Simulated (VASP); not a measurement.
# Which magnetic order does CrSiTe3 take?, part 2 of 3

Is CrSiTe3 a ferromagnet or an antiferromagnet at this level? The start is a computed cell from the Materials Project.

VASP 6.6.1, plane waves and PAW; the level of theory is named at each step.

Still holding for the runs below: The magnetic state follows from one typed start and may not be the lowest.

So far: Starting point; Magnetic order, 10 atoms, start order ferro.

**2. Magnetic order, 10 atoms, start order ferro (continued)**

Level of this step: PBEsol, DFT+U (Cr d 3.5 eV), spin-polarised, from parallel moments; plane waves and PAW (Cr_pv, Si, Te) (VASP).

Valence density in the ac plane of the conventional cell at fractional y = 0.000, with atoms of Cr and Si and Te within 0.2 Å of it. It is the smooth field of the valence electrons, not physical close to the nuclei.

Ten steps, logarithmic in the rise over the least value, from '_' (0.01 × 1e0 e/Å³) to '@' (7.35 × 1e0 e/Å³), each cell a mean:
```
====----::--------::....____....::--==
..--======--____--==::..____..::----::
::::::----==----==--::..______....::::
________....::::::..__________________
____________________..::::--::....____
__........______..::--==--::====--....
::::::....______..::--==::::====--::::
@@%%++::............::::::--------##@@
@@##==----------::::....____....--**%%
::::--====::__--==--::..____......::::
__..::--==----==--::..__________..____
______....::::::..____________________
____________________..::::--::....____
__........______..::--==--::====--....
--::::....______..::--==::::====--::::
@@%%++::............::::::--------##@@
@@##==----------::::....____....--**%%
::::--====::__--==--::..____......::::
__..::--==----==--::..________....____
______....::::::..____________________
__________________..::::--::::..______
::::::....______::--==--::--==----::::
__----::..____..::--==--..--========::
====--::..........::::----::::::----==
```
Columns run along a (6.8 Å), rows up along c (21.8 Å), edges of the conventional cell, whose origin can differ from the input's. Atoms in or near the plane, at fractional coordinates: Cr at (0.00, 0.33), Cr at (0.00, 0.67), Si at (0.00, 0.95), Si at (0.00, 0.05), Te at (0.31, 0.25), Te at (0.34, 0.59), Te at (0.36, 0.92), Te at (0.64, 0.08), Te at (0.66, 0.41), Te at (0.69, 0.75).

The largest moment at the end is 3.48 μB, and the moments of the cell sum to 6.00 μB.

**3. Magnetic order, 10 atoms, start order antiferro**

This step: PBEsol, DFT+U (Cr d 3.5 eV), spin-polarised, from moments of both signs; plane waves and PAW (Cr_pv, Si, Te) (VASP 6.6.1).

Contents of INCAR:

```
SYSTEM = CrSiTe3
PREC = Normal
ENCUT = 350
EDIFF = 1E-06
NELM = 150
ISMEAR = -1
SIGMA = 0.05
LREAL = .FALSE.
ALGO = Normal
GGA = PS
NBANDS = 49
ISPIN = 2
MAGMOM = 3 -3 0 0 0 0 0 0 0 0
LDAU = .TRUE.
LDAUTYPE = 2
LDAUL = 2 -1 -1
LDAUU = 3.5 0 0
LDAUJ = 0 0 0
LDAUPRINT = 1
LASPH = .TRUE.
LMAXMIX = 4
LORBIT = 11
LWAVE = .FALSE.
LCHARG = .TRUE.
KPAR = 4
AMIX = 0.2
BMIX = 1E-04
AMIX_MAG = 0.8
BMIX_MAG = 1E-04
```

Contents of POSCAR:

```
CrSiTe3
1.0
    3.4152614328      1.9718021076      7.2576780084
   -3.4152614328      1.9718021076      7.2576780084
    0.0000000000     -3.9436042152      7.2576780084
Cr Si Te
2 2 6
Direct
    0.6661873000      0.6661873000      0.6661873000
    0.3338127000      0.3338127000      0.3338127000
    0.0522024200      0.0522024200      0.0522024200
    0.9477975800      0.9477975800      0.9477975800
    0.7211835100      0.0776504400      0.4397477900
    0.4397477900      0.7211835100      0.0776504400
    0.0776504400      0.4397477900      0.7211835100
    0.9223495600      0.5602522100      0.2788164900
    0.5602522100      0.2788164900      0.9223495600
    0.2788164900      0.9223495600      0.5602522100
```

Contents of KPOINTS:

```
Automatic mesh
0
Gamma
6 6 6
0 0 0
```

Potentials, in the order of the species: Cr_pv, Si and Te (PBE family, release 64).

Launch:

```
mpirun -np 4 vasp_std
```

What it wrote:

```text
[banner, memory and clock lines left out]
running    4 mpi-ranks, on    1 nodes
 distrk:  each k-point on    1 cores,    4 groups
 distr:  one band on    1 cores,    1 groups

 POSCAR found type information on POSCAR CrSiTe
 POSCAR found :  3 types and      10 ions
 [... a notice as in an earlier step ...]

 LDA part: xc-table for (Slater+PW92), standard interpolation
 POSCAR, INCAR and KPOINTS ok, starting setup
 FFT: planning ... GRIDC
 FFT: planning ... GRID_SOFT
 FFT: planning ... GRID
 WAVECAR not read
 entering main loop
       N       E                     dE             d eps       ncg     rms          rms(c)
DAV:   1     0.349483839735E+03    0.34948E+03   -0.24477E+04  9104   0.874E+02
DAV:   2    -0.200780269141E+02   -0.36956E+03   -0.35027E+03  8866   0.224E+02
DAV:   3    -0.497341538460E+02   -0.29656E+02   -0.29106E+02  9917   0.621E+01
DAV:   4    -0.505974484895E+02   -0.86329E+00   -0.86057E+00 10184   0.108E+01
DAV:   5    -0.506220978048E+02   -0.24649E-01   -0.24640E-01 11247   0.179E+00    0.217E+01
DAV:   6    -0.508183682398E+02   -0.19627E+00   -0.21241E+01  9488   0.290E+01    0.187E+01
DAV:   7    -0.498028117732E+02    0.10156E+01   -0.53978E+00  9886   0.194E+01    0.105E+01
DAV:   8    -0.500071967937E+02   -0.20439E+00   -0.82575E-01  9304   0.594E+00    0.694E+00
DAV:   9    -0.499846187700E+02    0.22578E-01   -0.34530E-01  9680   0.264E+00    0.392E+00
DAV:  10    -0.500395952272E+02   -0.54976E-01   -0.18121E-01  9375   0.374E+00    0.169E+00
DAV:  11    -0.500459528107E+02   -0.63576E-02   -0.23440E-02  9299   0.949E-01    0.940E-01
DAV:  12    -0.500456019615E+02    0.35085E-03   -0.54671E-03 10024   0.587E-01    0.576E-01
DAV:  13    -0.500461443443E+02   -0.54238E-03   -0.30497E-03  9944   0.302E-01    0.265E-01
DAV:  14    -0.500460754057E+02    0.68939E-04   -0.53222E-04  9460   0.200E-01    0.840E-02
DAV:  15    -0.500460809677E+02   -0.55621E-05   -0.91827E-05  9624   0.378E-02    0.420E-02
DAV:  16    -0.500460806821E+02    0.28565E-06   -0.10262E-05 10519   0.154E-02    0.171E-02
DAV:  17    -0.500460787781E+02    0.19039E-05   -0.78179E-06  9787   0.158E-02    0.145E-02
DAV:  18    -0.500460787679E+02    0.10275E-07   -0.21020E-06  8171   0.100E-02
   1 F= -.50046079E+02 E0= -.50046014E+02  d E =-.129918E-03  mag=    -0.0000
```

The job ended after 2.7 min (4 MPI ranks of Intel Xeon 6975P-C (Granite Rapids), shared host; peak memory 2.4 GiB; 11 min of CPU time).

Parts of OUTCAR (step 3):

```text
The static configuration has the point symmetry S_6 .

 Found     40 irreducible k-points:

   NELECT =      68.0000    total number of electrons

atom =   1  type =  1  l = 2

 onsite density matrix

spin component  1

  0.7793  0.1733 -0.0000  0.0022  0.0000
  0.1733  0.6341  0.0000  0.0000  0.0022
 -0.0000  0.0000  0.9048 -0.0000  0.0000
  0.0022  0.0000 -0.0000  0.6341 -0.1733
  0.0000  0.0022  0.0000 -0.1733  0.7793

spin component  2

  0.0513 -0.0578 -0.0000 -0.0004  0.0000
 -0.0578  0.1058 -0.0000  0.0000 -0.0004
 -0.0000 -0.0000  0.0209  0.0000  0.0000
 -0.0004  0.0000  0.0000  0.1058  0.0578
  0.0000 -0.0004  0.0000  0.0578  0.0513

 occupancies and eigenvectors

  o =  0.0147  v =  0.0000  0.0000  0.0000  0.0000  0.0000 -0.0061 -0.0001 -0.0000 -0.5355  0.8445      0.0000  0.0000  0.0000  0.0000  0.0000  0.0000  0.0000  0.0000  0.0000  0.0000
  o =  0.0147  v =  0.0000  0.0000  0.0000  0.0000  0.0000  0.8445  0.5355 -0.0000 -0.0001  0.0061      0.0000  0.0000  0.0000  0.0000  0.0000  0.0000  0.0000  0.0000  0.0000  0.0000
  o =  0.0209  v =  0.0000  0.0000  0.0000  0.0000  0.0000  0.0000  0.0000  1.0000 -0.0000  0.0000      0.0000  0.0000  0.0000  0.0000  0.0000  0.0000  0.0000  0.0000  0.0000  0.0000
  o =  0.1424  v =  0.0000  0.0000  0.0000  0.0000  0.0000  0.0038  0.0000 -0.0000 -0.8445 -0.5355      0.0000  0.0000  0.0000  0.0000  0.0000  0.0000  0.0000  0.0000  0.0000  0.0000
  o =  0.1424  v =  0.0000  0.0000  0.0000  0.0000  0.0000 -0.5355  0.8445 -0.0000  0.0000 -0.0038      0.0000  0.0000  0.0000  0.0000  0.0000  0.0000  0.0000  0.0000  0.0000  0.0000
  o =  0.5188  v = -0.0070  0.0000 -0.0000  0.8326  0.5539  0.0000  0.0000  0.0000  0.0000  0.0000      0.0000  0.0000  0.0000  0.0000  0.0000  0.0000  0.0000  0.0000  0.0000  0.0000
  o =  0.5188  v = -0.5539  0.8326  0.0000 -0.0000 -0.0070  0.0000  0.0000  0.0000  0.0000  0.0000      0.0000  0.0000  0.0000  0.0000  0.0000  0.0000  0.0000  0.0000  0.0000  0.0000
  o =  0.8946  v = -0.0104 -0.0000 -0.0000 -0.5539  0.8325  0.0000  0.0000  0.0000  0.0000  0.0000      0.0000  0.0000  0.0000  0.0000  0.0000  0.0000  0.0000  0.0000  0.0000  0.0000
  o =  0.8946  v =  0.8325  0.5539 -0.0000 -0.0000  0.0104  0.0000  0.0000  0.0000  0.0000  0.0000      0.0000  0.0000  0.0000  0.0000  0.0000  0.0000  0.0000  0.0000  0.0000  0.0000
  o =  0.9048  v = -0.0000  0.0000  1.0000 -0.0000  0.0000  0.0000  0.0000  0.0000  0.0000  0.0000      0.0000  0.0000  0.0000  0.0000  0.0000  0.0000  0.0000  0.0000  0.0000  0.0000

atom =   2  type =  1  l = 2

 onsite density matrix

spin component  1

spin component  2

 occupancies and eigenvectors

  o =  0.0147  v = -0.0061 -0.0001 -0.0000 -0.5355  0.8445  0.0000  0.0000  0.0000  0.0000  0.0000      0.0000  0.0000  0.0000  0.0000  0.0000  0.0000  0.0000  0.0000  0.0000  0.0000
  o =  0.0147  v =  0.8445  0.5355 -0.0000 -0.0001  0.0061  0.0000  0.0000  0.0000  0.0000  0.0000      0.0000  0.0000  0.0000  0.0000  0.0000  0.0000  0.0000  0.0000  0.0000  0.0000
  o =  0.0209  v =  0.0000  0.0000  1.0000 -0.0000  0.0000  0.0000  0.0000  0.0000  0.0000  0.0000      0.0000  0.0000  0.0000  0.0000  0.0000  0.0000  0.0000  0.0000  0.0000  0.0000
  o =  0.1424  v =  0.0038  0.0000 -0.0000 -0.8445 -0.5355  0.0000  0.0000  0.0000  0.0000  0.0000      0.0000  0.0000  0.0000  0.0000  0.0000  0.0000  0.0000  0.0000  0.0000  0.0000
  o =  0.1424  v = -0.5355  0.8445 -0.0000  0.0000 -0.0038  0.0000  0.0000  0.0000  0.0000  0.0000      0.0000  0.0000  0.0000  0.0000  0.0000  0.0000  0.0000  0.0000  0.0000  0.0000
  o =  0.5188  v =  0.0000  0.0000  0.0000  0.0000  0.0000 -0.0070  0.0000 -0.0000  0.8326  0.5539      0.0000  0.0000  0.0000  0.0000  0.0000  0.0000  0.0000  0.0000  0.0000  0.0000
  o =  0.5188  v =  0.0000  0.0000  0.0000  0.0000  0.0000 -0.5539  0.8326  0.0000 -0.0000 -0.0070      0.0000  0.0000  0.0000  0.0000  0.0000  0.0000  0.0000  0.0000  0.0000  0.0000
  o =  0.8946  v =  0.0000  0.0000  0.0000  0.0000  0.0000 -0.0104 -0.0000 -0.0000 -0.5539  0.8325      0.0000  0.0000  0.0000  0.0000  0.0000  0.0000  0.0000  0.0000  0.0000  0.0000
  o =  0.8946  v =  0.0000  0.0000  0.0000  0.0000  0.0000  0.8325  0.5539 -0.0000 -0.0000  0.0104      0.0000  0.0000  0.0000  0.0000  0.0000  0.0000  0.0000  0.0000  0.0000  0.0000
  o =  0.9048  v =  0.0000  0.0000  0.0000  0.0000  0.0000 -0.0000  0.0000  1.0000 -0.0000  0.0000      0.0000  0.0000  0.0000  0.0000  0.0000  0.0000  0.0000  0.0000  0.0000  0.0000

 E-fermi :   5.2081

 spin component 1
 k-point     1 :       0.0000    0.0000    0.0000
  band No.  band energies     occupation
    ...
     30       3.8607      1.00000
     31       3.8607      1.00000
     32       4.4902      1.00000
     33       4.8864      0.99840
     34       4.8864      0.99840
     35       6.1000      0.00000
     36       6.1000      0.00000
     37       7.1692      0.00000
     38       7.3156      0.00000
     39       7.8501      0.00000
    ...

 k-point     2 :       0.1667    0.0000    0.0000
  band No.  band energies     occupation
    ...
     30       3.6832      1.00000
     31       3.8670      1.00000
     32       4.2334      1.00000
     33       4.4966      1.00000
     34       4.6578      0.99998
     35       5.8940      0.00000
     36       6.1083      0.00000
     37       7.3963      0.00000
     38       7.5636      0.00000
     39       7.8334      0.00000
    ...

 k-point     3 :       0.3333   -0.0000    0.0000
  band No.  band energies     occupation
    ...
     30       3.5109      1.00000
     31       3.6566      1.00000
     32       4.0205      1.00000
     33       4.1772      1.00000
     34       4.4660      1.00000
     35       5.8303      0.00000
     36       5.9554      0.00000
     37       6.9793      0.00000
     38       7.5117      0.00000
     39       7.7208      0.00000
    ...

 k-point     4 :       0.5000    0.0000    0.0000
  band No.  band energies     occupation
    ...
     30       3.4809      1.00000
     31       3.5669      1.00000
     32       3.8918      1.00000
     33       4.0584      1.00000
     34       4.4106      1.00000
     35       5.6509      0.00014
     36       6.0373      0.00000
     37       6.7430      0.00000
     38       7.1368      0.00000
     39       7.6806      0.00000
    ...

  Total       -1.7068507     -1.7068507      0.7733857      0.0000001      0.0000000      0.0000000
  in kB       -9.3254521     -9.3254521      4.2254260      0.0000004      0.0000000      0.0000000
  external PRESSURE =      -4.8084927 kB  Pullay stress =       0.0000000 kB

 POSITION                                       TOTAL-FORCE (eV/Angst)
 -----------------------------------------------------------------------------------
      0.00000      0.00000     14.50492        -0.000000     -0.000000     -0.003936
      0.00000      0.00000      7.26812        -0.000000      0.000000      0.003936
      0.00000      0.00000      1.13661        -0.000000      0.000000      0.009405
      0.00000      0.00000     20.63643        -0.000000      0.000000     -0.009405
      2.19783     -0.15905      8.98923        -0.018408     -0.016764      0.187689
     -0.96118      1.98290      8.98923         0.023722     -0.007560      0.187689
     -1.23666     -1.82386      8.98923        -0.005314      0.024324      0.187689
      1.23666      1.82386     12.78381         0.005314     -0.024324     -0.187689
      0.96118     -1.98290     12.78381        -0.023722      0.007560     -0.187689
     -2.19783      0.15905     12.78381         0.018408      0.016764     -0.187689
 -----------------------------------------------------------------------------------
    total drift:                               -0.000000     -0.000000      0.000000

  FREE ENERGIE OF THE ION-ELECTRON SYSTEM (eV)
  ---------------------------------------------------
  free  energy   TOTEN  =       -50.0460787679 eV

  energy  without entropy=      -50.0459488499  energy(sigma->0) =      -50.04601381

 total charge
# of ion       s       p       d       tot
------------------------------------------
    1        0.252   6.214   4.045  10.511
    2        0.252   6.214   4.045  10.511
    3        0.774   0.856   0.000   1.629
    4        0.774   0.856   0.000   1.629
    5        1.382   1.990   0.035   3.407
    6        1.382   1.990   0.035   3.407
    7        1.382   1.990   0.035   3.407
    8        1.382   1.990   0.035   3.407
    9        1.382   1.990   0.035   3.407
   10        1.382   1.990   0.035   3.407
--------------------------------------------------
tot         10.343  26.081   8.301  44.725

 magnetization (x)
# of ion       s       p       d       tot
------------------------------------------
    1        0.029   0.035   3.385   3.449
    2       -0.029  -0.035  -3.385  -3.449
    3       -0.000   0.000   0.000   0.000
    4        0.000  -0.000   0.000  -0.000
    5        0.000  -0.001  -0.000  -0.001
    6        0.000  -0.001  -0.000  -0.001
    7        0.000  -0.001  -0.000  -0.001
    8       -0.000   0.001   0.000   0.001
    9       -0.000   0.001   0.000   0.001
   10       -0.000   0.001   0.000   0.001
--------------------------------------------------
tot          0.000  -0.000   0.000   0.000

[... 8 parts as in an earlier step ...]

[... 4 further parts left out ...]
```

Numbers from this step:

```yaml
electronic_cycles: 18
free_energy_toten: -50.0461 eV
energy_at_zero_smearing: -50.0460 eV
fermi_energy: 5.208 eV
gap_on_the_k_mesh: 0.6796 eV
least_direct_gap_on_the_k_mesh: 1.084 eV
```

Spin moment in the PAW sphere by atom:

```csv
atom,spin moment in the PAW sphere (μB)
Cr1,3.45
Cr2,-3.45
Si3,0.00
Si4,0.00
Te5,0.00
Te6,0.00
Te7,0.00
Te8,0.00
Te9,0.00
Te10,0.00
```

Force by atom:

| atom | x (eV/Å) | y (eV/Å) | z (eV/Å) | size |
| --- | --- | --- | --- | --- |
| Cr1 | 0.000 | 0.000 | -0.004 | 0.004 |
| Cr2 | 0.000 | 0.000 | 0.004 | 0.004 |
| Si3 | 0.000 | 0.000 | 0.009 | 0.009 |
| Si4 | 0.000 | 0.000 | -0.009 | 0.009 |
| Te5 | -0.018 | -0.017 | 0.188 | 0.189 |
| Te6 | 0.024 | -0.008 | 0.188 | 0.189 |
| Te7 | -0.005 | 0.024 | 0.188 | 0.189 |
| Te8 | 0.005 | -0.024 | -0.188 | 0.189 |
| Te9 | -0.024 | 0.008 | -0.188 | 0.189 |
| Te10 | 0.018 | 0.017 | -0.188 | 0.189 |

Spin density in the ac plane of the conventional cell at fractional y = 0.000, with atoms of Cr and Si and Te within 0.2 Å of it.

Ten even steps from '0' (-2.4 e/Å³) to '9' (2.5 e/Å³), each cell a mean:
```
4444444444444444444
4444444444444444444
4444444444444444444
4444444444444444444
4444444444444444444
4444444444444444444
4444444444444444444
0244444444444444431
1344444444444444431
4444444444444444444
4444444444444444444
4444444444444444444
4444444444444444444
4444444444444444444
5544444444444444445
9755444444444444558
8654444444444444557
5444444444444444445
4444444444444444444
4444444444444444444
4444444444444444444
4444444444444444444
4444444444444444444
4444444444444444444
```
Columns run along a (6.8 Å), rows up along c (21.8 Å), edges of the conventional cell, whose origin can differ from the input's. Atoms in or near the plane, at fractional coordinates: Cr at (0.00, 0.33), Cr at (0.00, 0.67), Si at (0.00, 0.95), Si at (0.00, 0.05), Te at (0.31, 0.25), Te at (0.34, 0.59), Te at (0.36, 0.92), Te at (0.64, 0.08), Te at (0.66, 0.41), Te at (0.69, 0.75).

Valence density in the ac plane of the conventional cell at fractional y = 0.000, with atoms of Cr and Si and Te within 0.2 Å of it. It is the smooth field of the valence electrons, not physical close to the nuclei.

Ten steps, logarithmic in the rise over the least value, from '0' (0.01 × 1e0 e/Å³) to '9' (7.35 × 1e0 e/Å³), each cell a mean:
```
4433233332110011234
1344430034210012332
2223343343210001122
0000112221000000000
0000000000122321100
0111100012343244311
2221100012342244322
9852111111222333379
9743333322110011368
2234420343210011122
0123443432100000100
0001122210000000000
0000000000122321100
0111000012343244311
3221100012342244322
9852111111222333379
9743333322110011368
2234420343210011122
0123433432100001100
0001122210000000000
0000000001223221000
2221100023432343322
0332100123431344442
4432111112233222334
```
Columns run along a (6.8 Å), rows up along c (21.8 Å), edges of the conventional cell, whose origin can differ from the input's. Atoms in or near the plane, at fractional coordinates: Cr at (0.00, 0.33), Cr at (0.00, 0.67), Si at (0.00, 0.95), Si at (0.00, 0.05), Te at (0.31, 0.25), Te at (0.34, 0.59), Te at (0.36, 0.92), Te at (0.64, 0.08), Te at (0.66, 0.41), Te at (0.69, 0.75).

The largest moment at the end is 3.45 μB, and the moments of the cell sum to 0.00 μB.

(Part 2 of 3 ends here.)

[Lines on the potential files, build, host, timing and source positions are cut from VASP's logs without a mark.]

[Logs are printed without paths, hosts, clocks, repeated set-up lines and the standing remarks that a program may print on its own settings, such as how far it seeks lower states.]

[Hosts, paths, dates, database ids (printed as entryN), source tags and the programs' standing remarks are cut or masked in the printed files.]

[Runs that stopped without an error message from VASP are left out.]

[In band tables of VASP the shares of atoms and orbitals are scaled to a sum of 1 inside the atoms' spheres.]
